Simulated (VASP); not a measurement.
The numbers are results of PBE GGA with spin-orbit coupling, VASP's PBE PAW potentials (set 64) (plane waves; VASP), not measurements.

A VASP calculation is set up with these files.

### KPOINTS
```
Automatic mesh
0
Gamma
10 10 10
0 0 0
```

KPOINTS_OPT:
```
k-points along high-symmetry lines
8
Line-mode
Reciprocal
  0.000000   0.000000   0.000000 ! GAMMA
 -0.500000  -0.500000   0.000000 ! X

 -0.500000  -0.500000   0.000000 ! X
 -0.375000  -0.375000   0.250000 ! U

 -0.375000  -0.000000   0.375000 ! K
  0.000000   0.000000   0.000000 ! GAMMA

  0.000000   0.000000   0.000000 ! GAMMA
 -0.000000  -0.000000   0.500000 ! L

 -0.000000  -0.000000   0.500000 ! L
 -0.500000  -0.250000   0.250000 ! W

 -0.500000  -0.250000   0.250000 ! W
 -0.500000  -0.500000   0.000000 ! X
```

INCAR:
```
# general
SYSTEM     = HgS
PREC       = Accurate
ENCUT      = 400
LREAL      = F
LASPH      = T

# electronic loop
EDIFF      = 1E-6
NELM       = 100
ALGO       = Normal
LMAXMIX    = 6

# smearing
ISMEAR     = 0
SIGMA      = 0.05

# functional
GGA        = PE
GGA_COMPAT = F

# spin
MAGMOM     = 0 0 0 0 0 0
LSORBIT    = T

# output
LWAVE      = F
LCHARG     = F
```

POSCAR:
```
HgS
1
    0.0000000000     2.9997769828     2.9997769828
    2.9997769828    -0.0000000000     2.9997769828
    2.9997769828     2.9997769828     0.0000000000
Hg S
1 1
Direct
  1.0000000000   0.0000000000   1.0000000000
  0.2500000000   0.2500000000   0.2500000000
```

POTCAR, in this order: Hg S (PBE.64 set). Program: vasp_ncl.

Output

File OUTCAR:
```
 ion  position               nearest neighbor table
   1  0.000  0.000  0.000-   2 2.60   2 2.60   2 2.60   2 2.60
   2  0.250  0.250  0.250-   1 2.60   1 2.60   1 2.60   1 2.60
  LATTYP: Found a face centered cubic cell.
 ALAT       =     5.9995539656
 Subroutine PRICEL returns:
 Original cell was already a primitive cell.
 Subroutine GETGRP returns: Found 24 space group operations
The static configuration has the point symmetry T_d .
The dynamic configuration has the point symmetry T_d .
The overall configuration has the point symmetry T_d .
 Subroutine INISYM returns: Found 24 space group operations
 Subroutine IBZKPT returns following result:
 Found     73 irreducible k-points:

 Following reciprocal coordinates:
            Coordinates               Weight
  0.000000  0.000000  0.000000      1.000000
  0.100000  0.000000  0.000000      4.000000
 -0.100000  0.000000  0.000000      4.000000
  0.200000  0.000000  0.000000      4.000000
 -0.200000  0.000000  0.000000      4.000000
  0.300000  0.000000  0.000000      4.000000
 -0.300000  0.000000  0.000000      4.000000
  0.400000  0.000000  0.000000      4.000000
 -0.400000  0.000000  0.000000      4.000000
  0.500000  0.000000  0.000000      4.000000
  0.100000  0.100000  0.000000      6.000000
  0.200000  0.100000  0.000000     12.000000
 -0.200000 -0.100000  0.000000     12.000000
  0.300000  0.100000  0.000000     12.000000
 -0.300000 -0.100000  0.000000     12.000000
  0.400000  0.100000  0.000000     12.000000
 -0.400000 -0.100000  0.000000     12.000000
  0.500000  0.100000  0.000000     12.000000
  0.500000 -0.100000  0.000000     12.000000
 -0.400000  0.100000  0.000000     12.000000
  0.400000 -0.100000  0.000000     12.000000
 -0.300000  0.100000  0.000000     12.000000
  0.300000 -0.100000  0.000000     12.000000
...
```

**OSZICAR**
```
       N       E                     dE             d eps       ncg     rms          rms(c)
DAV:   1     0.109213270377E+03    0.10921E+03   -0.74143E+03  3828   0.101E+03
DAV:   2     0.490387763223E+00   -0.10872E+03   -0.10444E+03  4246   0.278E+02
DAV:   3    -0.520648690805E+01   -0.56969E+01   -0.56507E+01  4402   0.633E+01
DAV:   4    -0.526999511128E+01   -0.63508E-01   -0.63441E-01  4282   0.671E+00
DAV:   5    -0.527103000163E+01   -0.10349E-02   -0.10348E-02  4442   0.861E-01    0.111E+01
DAV:   6    -0.482600696781E+01    0.44502E+00   -0.80347E-01  5044   0.152E+01    0.812E+00
DAV:   7    -0.483186734900E+01   -0.58604E-02   -0.30396E-01  3958   0.425E+00    0.418E+00
DAV:   8    -0.482807078809E+01    0.37966E-02   -0.21355E-02  4112   0.209E+00    0.161E+00
DAV:   9    -0.482822758750E+01   -0.15680E-03   -0.23791E-03  4312   0.370E-01    0.180E-01
DAV:  10    -0.482801847603E+01    0.20911E-03   -0.12364E-03  4844   0.566E-01    0.634E-02
DAV:  11    -0.482806610810E+01   -0.47632E-04   -0.21728E-04  3892   0.158E-01    0.495E-02
DAV:  12    -0.482807688197E+01   -0.10774E-04   -0.21832E-05  4162   0.431E-02    0.317E-02
DAV:  13    -0.482807824284E+01   -0.13609E-05   -0.95780E-06  3854   0.267E-02    0.190E-02
DAV:  14    -0.482807822071E+01    0.22125E-07   -0.15124E-06  3296   0.184E-02
   1 F= -.48280782E+01 E0= -.48280560E+01  d E =-.444541E-04  mag=    -0.0000     0.0000     0.0000
       N       E                     dE             ncg
```

File OUTCAR:
```
------------------------ aborting loop because EDIFF is reached ----------------------------------------
  FORCE on cell =-STRESS in cart. coord.  units (eV):
  Direction    XX          YY          ZZ          XY          YZ          ZX
  --------------------------------------------------------------------------------------
  Total       -0.1289037     -0.1289037     -0.1289037      0.0000000      0.0000000      0.0000000
  in kB       -3.8254188     -3.8254188     -3.8254188      0.0000000      0.0000000      0.0000000
  external PRESSURE =      -3.8254188 kB  Pullay stress =       0.0000000 kB
  volume of cell :       53.99
      direct lattice vectors                 reciprocal lattice vectors
     0.000000000  2.999776983  2.999776983    -0.166679057  0.166679057  0.166679057
     2.999776983  0.000000000  2.999776983     0.166679057 -0.166679057  0.166679057
     2.999776983  2.999776983  0.000000000     0.166679057  0.166679057 -0.166679057
  FREE ENERGIE OF THE ION-ELECTRON SYSTEM (eV)
  ---------------------------------------------------
  free  energy   TOTEN  =        -4.8280782207 eV

  energy  without entropy=       -4.8280337666  energy(sigma->0) =       -4.82805599

 Ion:    1  E_soc:     -0.5488617

 Ion:    2  E_soc:     -0.0026559
```
(Selected blocks of OUTCAR.)

File OUTCAR:
```
 val. band max:        1.3655265009   @ k =   0.0000   0.0000   0.0000

 cond. band min:       1.4606722389   @ k =   0.0000   0.0000   0.0000


 Fermi energy:         1.4253827983

 k-point     1 :       0.0000    0.0000    0.0000
  band No.  band energies     occupation
      1     -11.3616      1.00000
      2     -11.3616      1.00000
      3      -6.0218      1.00000
      4      -6.0218      1.00000
      5      -6.0218      1.00000
      6      -6.0218      1.00000
      7      -4.7281      1.00000
      8      -4.7281      1.00000
      9      -4.1082      1.00000
     10      -4.1082      1.00000
     11      -4.1082      1.00000
     12      -4.1082      1.00000
     13       0.8453      1.00000
     14       0.8453      1.00000
     15       1.3655      0.95477
     16       1.3655      0.95477
     17       1.3655      0.95477
     18       1.3655      0.95477
     19       1.4607      0.15911
     20       1.4607      0.15911
     21       6.6056      0.00000
     22       6.6056      0.00000
     23       7.9119      0.00000
     24       7.9119      0.00000
     25       7.9119      0.00000
     26       7.9119      0.00000

 k-point     2 :       0.1000    0.0000    0.0000
  band No.  band energies     occupation
      1     -11.3202      1.00000
      2     -11.3202      1.00000
      3      -6.0369      1.00000
      4      -5.9957      1.00000
      5      -5.9957      1.00000
      6      -5.9933      1.00000
      7      -4.7097      1.00000
      8      -4.7097      1.00000
      9      -4.1353      1.00000
     10      -4.1228      1.00000
     11      -4.1228      1.00000
     12      -4.0474      1.00000
     13       0.1541      1.00000
     14       0.1541      1.00000
     15       1.2402      1.00000
     16       1.3216      0.99833
     17       1.3390      0.99271
     18       1.3390      0.99271
     19       1.9598      0.00000
     20       1.9598      0.00000
     21       6.6321      0.00000
     22       6.6321      0.00000
...
```

The compound is HgS in the zinc blende structure, metacinnabar; cinnabar is the stable form. It was relaxed first, which changed the volume by +8 %.
